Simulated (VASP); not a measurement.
# Ti2P (CdCl2 type) (R-3m) in VASP: notebook

Ti2P (CdCl2 type) is run at these levels: r2SCAN; tasks: single point.

Program: VASP 6.6.1. These are calculated values, not measurements. Logs are shortened: lines on timing, memory, paths and dates and some standing lists are left out, and cuts for length are marked.

## (1) The cell of the first run

The structure is trigonal, space group R-3m (No. 166). The conventional cell has a = 3.592 Å, b = 3.592 Å, c = 13.263 Å, α = 90.00°, β = 90.00°, γ = 120.00°. P (site symmetry -3m) has 6 Ti at 2.40 Å within 3.2 Å. Ti (site symmetry 3m) has 3 P at 2.40 Å and 6 Ti at 2.88 to 3.19 Å within 3.2 Å.

## (2) Single point, r2SCAN

File POSCAR:

```
Ti2P
1.0
    1.7959837184     -1.0369116833      4.4209324170
    0.0000000000      2.0738233666      4.4209324170
   -1.7959837184     -1.0369116833      4.4209324170
P Ti
1 2
Direct
    0.0000000000      0.0000000000      0.0000000000
    0.2420581468      0.2420581468      0.2420581468
    0.7579418532      0.7579418532      0.7579418532
```

File INCAR.step1:

```
ALGO     = Normal         # electronic algorithm
EDIFF    = 1E-4           # SCF threshold, eV
ENCUT    = 520            # plane-wave cutoff, eV
GGA      = PE             # functional
ISMEAR   = -1             # smearing method
LASPH    = True           # aspherical terms in the spheres
LCHARG   = False          # write CHGCAR
LREAL    = False          # projectors in reciprocal space
LWAVE    = True           # write WAVECAR
NBANDS   = 22             # bands
NELM     = 100            # most SCF steps
PREC     = Accurate       # precision mode
SIGMA    = 0.05           # smearing width, eV
```

File INCAR.step2:

```
ALGO     = Normal         # electronic algorithm
EDIFF    = 1E-6           # SCF threshold, eV
ENCUT    = 520            # plane-wave cutoff, eV
ISIF     = 2              # what is computed and relaxed
ISMEAR   = -1             # smearing method
ISTART   = 1            
LASPH    = True           # aspherical terms in the spheres
LCHARG   = True           # write CHGCAR
LELF     = True           # ELF
LMIXTAU  = True         
LREAL    = False          # projectors in reciprocal space
LVHAR    = True         
LWAVE    = False          # write WAVECAR
METAGGA  = R2SCAN         # meta-GGA
NBANDS   = 22             # bands
NELM     = 100            # most SCF steps
PREC     = Accurate       # precision mode
SIGMA    = 0.05           # smearing width, eV
```

File KPOINTS:

```
k-points
0
Gamma
  13 13 13
```

Potentials or basis: VASP PAW PBE potentials, release 64 (P, Ti_sv).

The run is started by

```bash
$ cat potpaw_PBE.64/P/POTCAR potpaw_PBE.64/Ti_sv/POTCAR > POTCAR
$ cp INCAR.step1 INCAR
$ mpirun -np 1 vasp_std > vasp.out
$ cp INCAR.step2 INCAR
$ mpirun -np 1 vasp_std > vasp.out
```

OUTCAR:

```text
EDIFF = 1E-6
   ENCUT = 520
   ISIF = 2
   ISMEAR = -1
   ISTART = 1
   LASPH = True
   LREAL = False
   METAGGA = R2SCAN
   NELM = 100
   PREC = Accurate

 ion  position               nearest neighbor table
   1  0.000  0.000  0.000-   3 2.40   2 2.40   3 2.40   2 2.40   2 2.40   3 2.40
   2  0.242  0.242  0.242-   1 2.40   1 2.40   1 2.40   3 2.88   3 2.88   3 2.88
   3  0.758  0.758  0.758-   1 2.40   1 2.40   1 2.40   2 2.88   2 2.88   2 2.88

  LATTYP: Found a trigonal (rhomboedric) cell.
 ALAT       =     4.8831738441
 COS(alpha) =     0.7294606672

  Lattice vectors:

 A1 = (   1.7959837184,  -1.0369116833,   4.4209324170)
 A2 = (   0.0000000000,   2.0738233666,   4.4209324170)
 A3 = (  -1.7959837184,  -1.0369116833,   4.4209324170)

Analysis of symmetry for initial positions (statically):
=====================================================================
 Subroutine PRICEL returns:
 Original cell was already a primitive cell.

 Routine SETGRP: Setting up the symmetry group for a
 trigonal (rhombohedral) supercell.

 Subroutine GETGRP returns: Found 12 space group operations
 (whereof 12 operations were pure point group operations)
 out of a pool of 12 trial point group operations.

The static configuration has the point symmetry D_3d.

Analysis of symmetry for dynamics (positions and initial velocities):
=====================================================================
 Subroutine PRICEL returns:
 Original cell was already a primitive cell.

 Routine SETGRP: Setting up the symmetry group for a
 trigonal (rhombohedral) supercell.

 Subroutine GETGRP returns: Found 12 space group operations
 (whereof 12 operations were pure point group operations)
 out of a pool of 12 trial point group operations.

The dynamic configuration has the point symmetry D_3d.

 Subroutine INISYM returns: Found 12 space group operations
 (whereof 12 operations are pure point group operations),
 and found     1 'primitive' translations

----------------------------------------------------------------------------------------

                                     Primitive cell

  volume of cell :      49.3980
[... 83 lines left out ...]
   ISTART =      1    job   : 0-new  1-cont  2-samecut
   ICHARG =      0    charge: 1-file 2-atom 10-const
   ISPIN  =      1    spin polarized calculation?
   LNONCOLLINEAR =      F non collinear calculations
   LSORBIT =      F    spin-orbit coupling
   LASPH  =      T    aspherical Exc in radial PAW
   ENCUT  =  520.0 eV  38.22 Ry    6.18 a.u.   9.08  9.08  9.08*2*pi/ulx,y,z
   NELM   =    100;   NELMIN=  2; NELMDL=  0     # of ELM steps
   EDIFF  = 0.1E-05   stopping-criterion for ELM
   LREAL  =      F    real-space projection
   EDIFFG = 0.1E-04   stopping-criterion for IOM
   NSW    =      0    number of steps for IOM
   IBRION =     -1    ionic relax: 0-MD 1-quasi-New 2-CG
   NFREE  =      0    steps in history (QN), initial steepest desc. (CG)
   ISIF   =      2    stress and relaxation
   ISYM   =      2    0-nonsym 1-usesym 2-fastsym
   POTIM  = 0.5000    time-step for ionic-motion
   TEBEG  =    0.0;   TEEND  =   0.0 temperature during run
   PSTRESS=    0.0 pullay stress
   NELECT =      29.0000    total number of electrons
   NUPDOWN=      -1.0000    fix difference up-down
   EMIN   =  10.00;   EMAX   =-10.00  energy-range for DOS
   EFERMI =   0.00;   METHOD = LEGACY
   ISMEAR =    -1;   SIGMA  =   0.05  broadening in eV -4-tet -1-fermi 0-gaus
   EFERMI_NEDOS =   21; number of points for ismear=-14 and -15
   IALGO  =     38    algorithm
   IMIX   =      4    mixing-type and parameters
     AMIX     =   0.40;   BMIX     =  1.00
     AMIX_MAG =   1.60;   BMIX_MAG =  1.00
  volume/ion in A,a.u.               =      16.47       111.12
  Fermi-wavevector in a.u.,A,eV,Ry     =   1.370790  2.590418 25.566251  1.879066
  Thomas-Fermi vector in A             =   2.496545
   LORBIT       =      0    0 simple, 1 ext, 2 COOP (PROOUT), +10 PAW based schemes
   METAGGA = R2SCAN    functional components
   LHFCALC =     F    Hartree Fock is set to
   AEXX    =    0.0000 exact exchange contribution
   IVDW    =     0    specifies the selected vdW correction
   LEPSILON=     F    determine dielectric tensor
   LRPA    =     F    only Hartree local field effects (RPA)
 non-spin polarized calculation
  energy-cutoff  :      520.00
  volume of cell :       49.40
 maximum number of plane-waves:      1369
   NGX = 19   NGY = 19   NGZ = 19

 number of electron      29.0000002 magnetization

 Free energy of the ion-electron system (eV)
  ---------------------------------------------------
  ext. energy  EPLUGINS =         0.00000000
  ---------------------------------------------------
  free energy    TOTEN  =       -37.24768725 eV

  energy without entropy =      -37.23301850  energy(sigma->0) =      -37.24035288

 E-fermi :   8.6909     XC(G=0): -12.1111

 val. band max:        8.6850028878   @ k =  -0.2308   0.3077   0.0769
 cond. band min:       8.7212279325   @ k =   0.3846   0.1538   0.1538
 fundamental gap:      0.0362250446
 Fermi energy:         8.6908740169

 k-point     1 :       0.0000    0.0000    0.0000
  band No.  band energies     occupation
      1     -50.6944      2.00000
      2     -50.6003      2.00000
      3     -26.0780      2.00000
      4     -25.9432      2.00000
      5     -25.9432      2.00000
      6     -25.8076      2.00000
[... 589 lines left out ...]
     21      11.8887      0.00000
     22      12.9652      0.00000

 [... further k-points ...]

------------------------ aborting loop because EDIFF is reached ----------------------------------------

  FORCE on cell =-STRESS in cart. coord.  units (eV):
  Direction    XX          YY          ZZ          XY          YZ          ZX
  --------------------------------------------------------------------------------------
  -------------------------------------------------------------------------------------
  Total        0.0844163      0.0844163      0.0971862      0.0000000     -0.0000000      0.0000000
  in kB        2.7379642      2.7379642      3.1521428      0.0000000     -0.0000000      0.0000000
  external PRESSURE =       2.8760238 kB  Pullay stress =       0.0000000 kB

 VOLUME and BASIS-vectors are now :
 -----------------------------------------------------------------------------
  energy-cutoff  :      520.00
  volume of cell :       49.40
      direct lattice vectors                 reciprocal lattice vectors
     1.795983718 -1.036911683  4.420932417     0.278398960 -0.160733715  0.075398876
     0.000000000  2.073823367  4.420932417     0.000000000  0.321467429  0.075398876
    -1.795983718 -1.036911683  4.420932417    -0.278398960 -0.160733715  0.075398876

 POSITION                                       TOTAL-FORCE (eV/Angst)
 -----------------------------------------------------------------------------------
      0.00000      0.00000      0.00000         0.000000      0.000000     -0.000000
      0.00000      0.00000      3.21037         0.000000      0.000000     -0.030557
      0.00000      0.00000     10.05243         0.000000      0.000000      0.030557
 -----------------------------------------------------------------------------------
    total drift:                                0.000000      0.000000     -0.000000

  FREE ENERGIE OF THE ION-ELECTRON SYSTEM (eV)
  ---------------------------------------------------
  free  energy   TOTEN  =       -37.2476872502 eV

  energy  without entropy=      -37.2330185036  energy(sigma->0) =      -37.24035288
```

Run time: 26 min. Hardware: 1 thread of AMD EPYC 7R43 (Zen 3), shared host; peak memory 0.34 GiB.

What came out:

```yaml
Free_energy: -37.2477 eV
Pressure: 0.3 GPa
Largest_force: 0.031 eV/Å
```

Forces in eV/Å, atoms in the order of the input:
```
P    0.000  0.000  0.000
Ti   0.000  0.000 -0.031
Ti   0.000  0.000  0.031
```

Levels at points of the mesh, in eV from the Fermi level:
```tsv
k point	band 11	band 12	band 13	band 14	band 15	band 16	band 17	band 18	band 19	band 20
(0.00, 0.00, 0.00)	-3.46	-3.46	-1.23	-0.95	-0.95	1.30	1.30	1.82	2.86	2.86
```

Caveat: the PAW data sets were made with another functional, which shifts forces and pressure a little.

## (3) Single point, r2SCAN

POSCAR is that of step 2.

File INCAR.step1:

```
  PREC = Accurate
  ENCUT = 520
  ISMEAR = -1
  SIGMA = 0.05
  LREAL = F
  LASPH = T
  NELM = 100
  NBANDS = 22
  GGA = PE
  ALGO = Normal
  EDIFF = 1E-4
  LWAVE = T
  LCHARG = F
```

File INCAR.step2:

```
  PREC = Accurate
  ENCUT = 520
  EDIFF = 1E-7
  ISMEAR = -1
  SIGMA = 0.05
  LREAL = F
  LASPH = T
  NELM = 100
  ALGO = Normal
  ISIF = 2
  LWAVE = F
  LCHARG = T
  METAGGA = R2SCAN
  LMIXTAU = T
  LELF = T
  LVHAR = T
  NBANDS = 22
  ISTART = 1
```

File KPOINTS:

```
regular mesh
0
Gamma
  13 13 13
```

Potentials or basis: VASP PAW PBE potentials, release 64 (P, Ti_sv).

The run is started by

```bash
$ cat potpaw_PBE.64/P/POTCAR potpaw_PBE.64/Ti_sv/POTCAR > POTCAR
$ cp INCAR.step1 INCAR
$ mpirun -np 1 vasp_std > vasp.out
$ cp INCAR.step2 INCAR
$ mpirun -np 1 vasp_std > vasp.out
```

Run time: 39 min. Hardware: 1 thread of AMD EPYC 7R43 (Zen 3), shared host; peak memory 0.32 GiB.

The run converged. Its results:

| Quantity | Value |
| --- | --- |
| Free energy | -37.2477 eV |
| Pressure | 0.3 GPa |
| Largest force | 0.031 eV/Å |

Forces on the atoms (eV/Å):
```
P    0.000  0.000  0.000
Ti   0.000  0.000 -0.031
Ti   0.000  0.000  0.031
```

Levels at points of the mesh, in eV from the Fermi level:
```csv
k point,band 13,band 14,band 15,band 16,band 17,band 18
"(0.00, 0.00, 0.00)",-1.23,-0.95,-0.95,1.30,1.30,1.82
```

Caveat: the PAW data sets were made with another functional, which shifts forces and pressure a little.
